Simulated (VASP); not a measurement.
OSZICAR of a VASP run on MnF₂ (space group P4_2/mnm):

OSZICAR:
```
       N       E                     dE             d eps       ncg     rms          rms(c)
DAV:   1     0.612135722531E+03    0.61214E+03   -0.26928E+04  7624   0.143E+03
DAV:   2     0.154762868070E+02   -0.59666E+03   -0.55980E+03  7856   0.446E+02
DAV:   3    -0.375056505731E+02   -0.52982E+02   -0.52473E+02  7892   0.147E+02
DAV:   4    -0.383779038762E+02   -0.87225E+00   -0.87071E+00  7904   0.206E+01
DAV:   5    -0.383887151248E+02   -0.10811E-01   -0.10811E-01  7656   0.240E+00    0.216E+01
DAV:   6    -0.380819384950E+02    0.30678E+00   -0.20110E+01  7944   0.342E+01    0.170E+01
DAV:   7    -0.389639929819E+02   -0.88205E+00   -0.17789E+00  7624   0.122E+01    0.107E+01
DAV:   8    -0.386739991413E+02    0.28999E+00   -0.30322E-01  7912   0.597E+00    0.696E+00
DAV:   9    -0.392036173231E+02   -0.52962E+00   -0.90727E-02  7760   0.359E+00    0.913E-01
DAV:  10    -0.392018170277E+02    0.18003E-02   -0.17579E-02  7900   0.993E-01    0.333E-01
DAV:  11    -0.392017928852E+02    0.24143E-04   -0.37277E-03  7868   0.364E-01    0.873E-02
DAV:  12    -0.392020091064E+02   -0.21622E-03   -0.29429E-04  7904   0.122E-01    0.446E-02
DAV:  13    -0.392020686415E+02   -0.59535E-04   -0.28265E-05  7364   0.395E-02    0.430E-02
DAV:  14    -0.392020762564E+02   -0.76149E-05   -0.19065E-05  7216   0.269E-02    0.180E-02
DAV:  15    -0.392020772914E+02   -0.10349E-05   -0.45899E-06  6700   0.156E-02    0.216E-03
DAV:  16    -0.392020774153E+02   -0.12394E-06   -0.31166E-07  3968   0.425E-03
   1 F= -.39202077E+02 E0= -.39202077E+02  d E =-.509527E-17  mag=    10.0000
```

**Question.** Which electronic solver shows in the log?

**Answer.** It is blocked Davidson (ALGO = Normal, or the opening steps of other solvers). The INCAR had ALGO = Normal.

**Question.** How was spin treated?

**Answer.** Collinear spin (ISPIN = 2): the summary line carries one mag value, 10.00 μB in the cell.

**Question.** Can the final energy be trusted as converged?

**Answer.** The calculation finished and met its thresholds. It stopped with EDIFF = 1E-6, NELM = 100 (PBEsol GGA + U (Dudarev), plane waves, VASP's PBE PAW potentials (set 64)).   The run has a spin-polarised start. It ended ferromagnetic, whereas real MnF₂ orders antiferromagnetically. Other spin orders were not tried in this run.

The structure comes from a computed database's MnF2 entry; how it stands against other phases isn't given here. The cell was not relaxed at this level. The run is one of a series of settings (KPOINTS 6×6×8 Γ-centred mesh against the base run), some of them coarse on purpose.
